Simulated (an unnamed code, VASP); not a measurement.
## Cross-check of SiTeS (1T-SiSTe monolayer) between VASP and the unnamed code

One calculation is typed for both programs; each brings its own data sets. How far apart do they land? Of the first pair: The structure shown is the start of the unnamed-code relaxation below; VASP solves that cell, so the two are compared at the walk's first step.

Calculated with the unnamed code; plane waves, with VASP 6.6.1 beside it; PBE with D3(BJ).

### Step 1. Set-up

The cell holds 3 atoms: 1 Te, 1 Si and 1 S. Its edges and angles: a = 3.361 Å, b = 3.361 Å, c = 35.605 Å, α = 90.0°, β = 90.0°, γ = 120.0°. Vacuum lies along c.

### Step 2. The unnamed code: relaxation, PBE with D3(BJ)

The unnamed code runs on its default PAW (the set named soft_2) files.

The two programs are compared at the cell with which this relaxation starts, whose forces are those of its first step.

Contents of input.yaml:

```yaml
crystal:
  lattice:
    - [3.3612985, 0.0, 0.0]
    - [-1.68064925, 2.9109698907, 0.0]
    - [0.0, 0.0, 35.60477885]
  atoms:
    - { symbol: Te, position: [0.6666666667, 0.3333333333, 0.4676338553] }
    - { symbol: Si, position: [0.0, 0.0, 0.5072451576] }
    - { symbol: S, position: [0.3333333333, 0.6666666667, 0.5323661447] }
  periodic: [true, true, false]
kpoints:
  mp_grid: { grid: [12, 12, 1] }
hamiltonian:
  xc: pbe
  dispersion: d3bj
scf:
  occupations: { method: fermi_dirac, width: 0.05 }
  convergence: { dr2_threshold: 1.0e-09 }
relax:
  f_tol: 0.004
  max_steps: 90
  cell: {}
output:
  write_potential: true
  write_density: true
  volumetric_format: npy
```

Command:

```
> dft run input.yaml --threads 2 --pin off --max-ram 3072MiB --backend cpu --events-out ev --progress --plain --runs-dir out
```

Numbers of over 12 decimals in the logs are rounded to 6 here.

What it wrote:

```text
Warning: relax.cell: scf.convergence.dr2_threshold = 1e-9 eV is looser than the 1.98140671046e-10 eV advised for a relaxation that steers and ends on the stress (1e-10 eV for each atom of the cell: 3, times the square of relax.cell.stress_2d_tol = 0.05 N/m over 12.3 Å (the atoms' height at the walk's start and 5 Å past either face), 4.063e-2 GPa, over a crystal's default 0.05). What an SCF threshold leaves in a stress goes as its square root, and in the free energy as the threshold itself, and one threshold admits the most on a small cell: [figures from the program's tests cut] Set scf.convergence.dr2_threshold to 1.98140671046e-10 eV or tighter. [rest of the remark cut]
Engine: dft, aarch64-unknown-linux-gnu
Pseudopotentials: kind: paw
Pseudopotential: Te, paw, valence charge 16, recommended cutoff 420 eV (normal), Te.paw
Pseudopotential: Si, paw, valence charge 4, recommended cutoff 420 eV (normal), Si.paw
Pseudopotential: S, paw, valence charge 6, recommended cutoff 420 eV (normal), S.paw
Functional definition: PBE
  parameter kappa = 0.804
  parameter beta = 0.066725
  exchange = pbe_x(kappa = kappa, mu = beta*pi^2/3)
  correlation = pbe_c(beta = beta)
Crystal: 3 atoms, lattice volume = 348.380 Å³
Basis set: ecut = 420 eV, 6839 PW (Γ), exchange–correlation on 48×48×480 points (8 copies of the dense FFT grid, shifted against one another)
Bands: 17, of which v1, the nominal top of the filled ones, is band 13 counted from 1 (12 counted from 0)
Symmetry: 6 space group operations
Space group: P3m1 (ITA 156), of the structure as read, at distance tolerance 7.0e-5 Å
k-points: 19 of 144 (time reversal used)
Non-local potential: Te, projectors of the file, l = 0: 2, l = 1: 2, l = 2: 2, l = 3: 2
Non-local potential: Si, projectors of the file, l = 0: 2, l = 1: 2, l = 2: 2
Non-local potential: S, projectors of the file, l = 0: 2, l = 1: 2, l = 2: 2
PAW form: soft (Blöchl's): semilocal exchange-correlation on the pseudo side does not see the compensation charge
PAW one-centre angular grid: Te, 590 points (default); XC on 64 Gauss nodes
PAW one-centre angular grid: Si, 110 points (default); XC on 64 Gauss nodes
PAW one-centre angular grid: S, 110 points (default); XC on 64 Gauss nodes
Initial density: superposition of atomic densities (neutral atoms: chi_scale 0, normalization atom), corrected by the library's trained network
Initial wavefunctions: pseudopotential atomic-orbital guess
Functional: x = pbe(κ = 0.804, μ = 0.219515), c = pbe(β = 0.066725)
SCF iter   1: F=—  HF=-8516.709516 eV  |F-HF|=—  |Δ(HF+E_count)|=         —  Δρ=1.98e-3  dr2=9.79e-2  ethr=1.77e-3  ⟨swp⟩=15.7  Hψ=3570  notcnv=0
preconditioner: auto → LDOS  [metal: Δε(μ)=0.111 eV  Ē_g=10.825 eV  σ=0.050 eV  W_gap=0.42  n_scr=20 (ndim 8)  ℏωp=8.0 eV  f_vac=0.813  D(μ)=0.81/eV (n_scr^D=6)  β→1.0]
SCF iter   2: F=—  HF=-8516.706771 eV  |F-HF|=—  |Δ(HF+E_count)|=   2.74e-3  Δρ=1.21e-3  dr2=3.98e-2  ethr=3.76e-4  ⟨swp⟩=5.9  Hψ=978  notcnv=0
SCF iter   3: F=—  HF=-8516.700773 eV  |F-HF|=—  |Δ(HF+E_count)|=   6.00e-3  Δρ=3.21e-4  dr2=1.48e-3  ethr=1.53e-4  ⟨swp⟩=4.8  Hψ=665  notcnv=0
SCF iter   4: F=—  HF=-8516.700778 eV  |F-HF|=—  |Δ(HF+E_count)|=   5.20e-6  Δρ=1.05e-4  dr2=6.65e-5  ethr=5.68e-6  ⟨swp⟩=3.5  Hψ=732  notcnv=0
SCF iter   5: F=—  HF=-8516.700745 eV  |F-HF|=—  |Δ(HF+E_count)|=   3.30e-5  Δρ=6.32e-5  dr2=3.12e-5  ethr=2.56e-7  ⟨swp⟩=3.2  Hψ=726  notcnv=0
SCF iter   6: F=—  HF=-8516.700738 eV  |F-HF|=—  |Δ(HF+E_count)|=   6.91e-6  Δρ=1.68e-5  dr2=1.02e-6  ethr=1.20e-7  ⟨swp⟩=2.9  Hψ=674  notcnv=0
SCF iter   7: F=—  HF=-8516.700722 eV  |F-HF|=—  |Δ(HF+E_count)|=   1.61e-5  Δρ=2.87e-6  dr2=3.65e-8  ethr=3.93e-9  ⟨swp⟩=3.5  Hψ=732  notcnv=0
SCF iter   8: F=—  HF=-8516.700722 eV  |F-HF|=—  |Δ(HF+E_count)|=   7.11e-8  Δρ=8.85e-7  dr2=1.99e-9  ethr=1.40e-10  ⟨swp⟩=4.2  Hψ=817  notcnv=0
SCF iter   9: F=-8516.700722 eV  HF=-8516.700722 eV  |F-HF|=2.84e-9  |Δ(HF+E_count)|=   1.39e-8  Δρ=2.05e-7  dr2=1.78e-10  ethr=3.85e-12  ⟨swp⟩=13.2  Hψ=2681  notcnv=0
SCF 1 converged in 9 iterations: F = -8516.700722 eV  dr2 = 1.78e-10
  greatest PAW one-centre occupation: 0.998 electrons in one spin orbital (limit 2), on the Te atom at site 0 (counted from 0), in its partial waves of l = 2
[...]
SCF iter   4: F=—  HF=-8519.032858 eV  |F-HF|=—  |Δ(HF+E_count)|=   1.15e-8  Δρ=6.30e-7  dr2=1.01e-8  ethr=6.00e-10  ⟨swp⟩=2.4  Hψ=486  notcnv=0
SCF iter   5: F=-8519.032858 eV  HF=-8519.032858 eV  |F-HF|=1.30e-9  |Δ(HF+E_count)|=   1.10e-8  Δρ=1.51e-7  dr2=4.14e-10  ethr=3.85e-12  ⟨swp⟩=11.0  Hψ=2928  notcnv=0
SCF 7 converged in 5 iterations: F = -8519.032858 eV  dr2 = 4.14e-10
relax step   7: F+E_penalty+E_count = -8519.03285836 eV  Δ(F+E_penalty+E_count) = -1.258e-5 eV  max|allowed force component| = 6.130e-3 eV/Å  Δτ_max = 0.0008 Å  P = -0.006 N/m  Ω = 375.466 Å³  energy of the carried Pulay correction = -8.298e-4 eV  fix = [c, alpha, beta]  reactions: c -0.000 N/m  (5 SCF iters, accepted)
[...]
relax step   8: F+E_penalty+E_count = -8519.03286150 eV  Δ(F+E_penalty+E_count) = -3.131e-6 eV  max|allowed force component| = 1.819e-5 eV/Å  Δτ_max = 0.0003 Å  P = -0.000 N/m  Ω = 375.419 Å³  energy of the carried Pulay correction = -8.284e-4 eV  fix = [c, alpha, beta]  reactions: c -0.000 N/m  (5 SCF iters, accepted)
[...]
relax step   9: F+E_penalty+E_count = -8519.03367634 eV  Δ(F+E_penalty+E_count) = -8.148e-4 eV  max|allowed force component| = 1.642e-4 eV/Å  Δτ_max = 0.0000 Å  P = +0.002 N/m  Ω = 375.419 Å³  fix = [c, alpha, beta]  reactions: c +0.000 N/m  stress off target by 2.13e-3 N/m on what of the cell is left free  SCF on the basis re-selected at this cell (its energy is not comparable with the rows above)  (4 SCF iters)
basis re-selected at this cell: Δ(F+E_penalty+E_count) = -8.148e-4 eV, ΔP = +0.003 N/m vs the last step (what re-selecting the basis moved, of the pressure what is left beyond the Pulay correction that the steps carried, after the strain that the cell walked since its last selection, with what the two solves' SCF thresholds leave and, on support functions, any second-order correction that the steps lacked; it is no m [...]
WARN: The input density's exchange-correlation potential varies sharply where the density is thin. Do not read a vacuum level from v_tot or v_xc, or from such a field of the output density. On a cell that repeats whose density bears no net charge and no dipole along the vacuum's axis use v_es (v_loc + v_h of the components); under efield.dipole_correction with no amplitude use v_es + v_field, which holds any external [...]
SCF converged after 4 iterations
Free energy (F): -8519.033676 eV
Harris-Foulkes:  -8519.033676 eV  (|F-HF|=3.20e-7)
Internal energy: -8519.024767 eV  (E = F + TS)
E sigma→0 (E₀):  -8519.029222 eV
Entropy (-TS):   -0.008909 eV (-2.970 meV/atom)
Fermi energy:    -4.662261 eV
--- Per-component energies (eV) ---
  E_band       = -590.899318
  E_kinetic    = 329.752522
  E_local      = -43804.888677  (includes V_loc(G=0)·N_el)
  E_nonlocal   = -257.328375
  E_hartree    = 21884.023060
  E_xc         = -277.338296
  E_vxc        = -239.394364  (∫ρ·V_xc dr)
  E_paw        = -5774.994676  (= ΣΔE_a)
  E_vpaw       = -387.087630  (= ΣTr[D̂ρ^β])
  E_aug_tail   = -0.000173  (compensation charges beyond the density's cutoff)
  E_ewald      = 19382.615370
  E_disp       = -0.865521  (pairwise vdW)
  E_smearing   = -0.008909  (= −TS)
  E_closure    = -0.000000  (closes the sum)
  Σ components = -8519.033676   (vs F -8519.033676, Δ=0.00e0)
--- Forces (eV/Å), atoms counted from 1 ---
  atom   1  Te    -0.00000000     0.00000000     0.00004937
  atom   2  Si     0.00000000    -0.00000000     0.00011200
  atom   3  S     -0.00000000    -0.00000000    -0.00016559
  max |Σ_I F_I| component: 4.23e-6 eV/Å
--- 2D stress c σ (N/m, compression-positive) ---
        0.002135      -0.000000       0.000000
       -0.000000       0.002135       0.000000
        0.000000       0.000000       0.000000
  P = ½ c Tr σ = 0.0021 N/m
--- Band table (eV; the first three rows and the last of 19) ---
  k-point 0: bands = [... 9 lower, -7.1638, -7.1638, -4.0889, -4.0889, -3.6516, -1.4207, -1.1473, -1.1473]
  k-point 1: bands = [... 9 lower, -7.3178, -7.3015, -4.8892, -4.1688, -3.1701, -1.4845, -1.1309, -1.0192]
  k-point 2: bands = [... 9 lower, -7.6802, -7.1855, -6.2856, -4.4368, -3.0671, -1.5647, -0.6504, -0.6307]
  k-point 18: bands = [... 9 lower, -9.9228, -9.9075, -7.2254, -6.5344, -4.1661, -0.9099, -0.0471, 0.3240]
  the weakly bound empty levels are not read free of the cell's end (no_gap_told)
--- Relaxed structure (8 steps of the walk, 8 accepted, 1 SCFs on fresh bases) ---
  F+E_penalty+E_count = -8519.03367634 eV   max|allowed force component| = 1.642e-4 eV/Å   (the final SCF, on the basis selected at the relaxed cell)
  cell:  # Å, volume = 375.4191 Å³
    - [3.489303, 0, 0]
    - [-1.744652, 3.021825, 0]
    - [0, 0, 35.60477885]
  atoms:
    - { symbol: Te, position: [0.666667, 0.333333, 0.457567] }
    - { symbol: Si, position: [0, 0, 0.507370] }
    - { symbol: S, position: [0.333333, 0.666667, 0.542308] }
```

The job ended after 45 s (2 threads of Arm Neoverse V2, shared host; peak memory 0.55 GiB).

The column dr2 measures how far the density is from self-consistency, as an energy; F and HF (Harris–Foulkes) agree once it is small.

### Step 3. VASP: single point, PBE with D3(BJ), start cell, pair 1

The same cell, functional, mesh and smearing now go to VASP, with its own data sets.

Lines of VASP's logs that name or quote its potential files are left out.

Contents of INCAR:

```
SYSTEM = SiTeS
PREC = Accurate
ENCUT = 400
EDIFF = 1E-06
NELM = 120
ISMEAR = -1
SIGMA = 0.05
LREAL = .FALSE.
ALGO = Normal
GGA = PE
IVDW = 12
NBANDS = 14
LORBIT = 11
LWAVE = .FALSE.
LCHARG = .FALSE.
ISIF = 2
LDIPOL = .TRUE.
IDIPOL = 3
DIPOL = 0.5 0.5 0.502
LVHAR = .TRUE.
LASPH = .TRUE.
GGA_COMPAT = .FALSE.
NELMDL = -8
```

Contents of POSCAR:

```
SiTeS
1.0
    3.3612980000      0.0000000000      0.0000000000
   -1.6806490000      2.9109700000      0.0000000000
    0.0000000000      0.0000000000     35.6047790000
Te Si S
1 1 1
Direct
    0.6666666094      0.3333332188      0.4676338533
    0.9999999427      0.9999998855      0.5072451650
    0.3333332761      0.6666665521      0.5323661467
```

Contents of KPOINTS:

```
Automatic mesh
0
Gamma
12 12 1
0 0 0
```

Potentials, in the order of the species: Te, Si and S (PBE family, release 64).

Command:

```
> mpirun -np 1 vasp_std
```

What it wrote:

```text
[banner, memory and clock lines left out]
running    1 mpi-ranks, on    1 nodes
 distrk:  each k-point on    1 cores,    1 groups
 distr:  one band on    1 cores,    1 groups

 POSCAR found type information on POSCAR TeSiS
 POSCAR found :  3 types and       3 ions
 LDA part: xc-table for (Slater+PW92), standard interpolation
 POSCAR, INCAR and KPOINTS ok, starting setup
 FFT: planning ... GRIDC
 FFT: planning ... GRID_SOFT
 FFT: planning ... GRID
 WAVECAR not read
 entering main loop
       N       E                     dE             d eps       ncg     rms          rms(c)
DAV:   1     0.124241393254E+03    0.12424E+03   -0.40764E+03   540   0.617E+02
DAV:   2     0.141564353989E+01   -0.12283E+03   -0.11286E+03   958   0.132E+02
DAV:   3    -0.106387287105E+02   -0.12054E+02   -0.11748E+02   734   0.565E+01
DAV:   4    -0.109888595753E+02   -0.35013E+00   -0.34772E+00   744   0.117E+01
DAV:   5    -0.110013973966E+02   -0.12538E-01   -0.12530E-01   792   0.226E+00
DAV:   6    -0.110018195233E+02   -0.42213E-03   -0.42212E-03   816   0.379E-01
DAV:   7    -0.110018250124E+02   -0.54890E-05   -0.54890E-05   826   0.380E-02
DAV:   8    -0.110018251107E+02   -0.98334E-07   -0.98408E-07   682   0.493E-03    0.166E+01
DAV:   9    -0.106063449714E+02    0.39548E+00   -0.47129E-01   718   0.470E+00    0.932E+00
DAV:  10    -0.105405115323E+02    0.65833E-01   -0.39909E-01   736   0.382E+00    0.189E+00
DAV:  11    -0.105374148800E+02    0.30967E-02   -0.36589E-02   730   0.129E+00    0.684E-01
DAV:  12    -0.105350052092E+02    0.24097E-02   -0.54164E-03   748   0.481E-01    0.298E-01
DAV:  13    -0.105345953914E+02    0.40982E-03   -0.14732E-03   772   0.233E-01    0.117E-01
DAV:  14    -0.105344927078E+02    0.10268E-03   -0.13777E-04   758   0.728E-02    0.384E-02
[...]
DAV:  19    -0.105348764682E+02   -0.48839E-04   -0.35759E-06   724   0.665E-03    0.205E-03
DAV:  20    -0.105349171165E+02   -0.40648E-04   -0.71023E-07   574   0.333E-03    0.131E-03
DAV:  21    -0.105349287645E+02   -0.11648E-04   -0.12480E-07   584   0.164E-03    0.112E-03
DAV:  22    -0.105349381630E+02   -0.93985E-05   -0.14626E-07   536   0.121E-03    0.642E-04
DAV:  23    -0.105349451221E+02   -0.69591E-05   -0.21091E-07   544   0.114E-03    0.573E-04
DAV:  24    -0.105349467367E+02   -0.16146E-05   -0.23854E-08   584   0.517E-04    0.177E-04
DAV:  25    -0.105349486430E+02   -0.19063E-05   -0.43089E-08   470   0.473E-04    0.151E-04
DAV:  26    -0.105349490217E+02   -0.37875E-06   -0.86983E-09   542   0.244E-04
   1 F= -.11536246E+02 E0= -.11533147E+02  d E =-.619803E-02
```

(Part 1 of 2 ends here.)

[Lines on the potential files, build, host, timing and source positions are cut from VASP's logs without a mark.]

[Logs are printed without paths, hosts, clocks, repeated set-up lines and the standing remarks that a program may print on its own settings, such as how far it seeks lower states.]

[Hosts, paths, dates, database ids (printed as entryN), source tags and the programs' standing remarks are cut or masked in the printed files.]

[VASP runs that did not converge can be left out without a line of their own.]
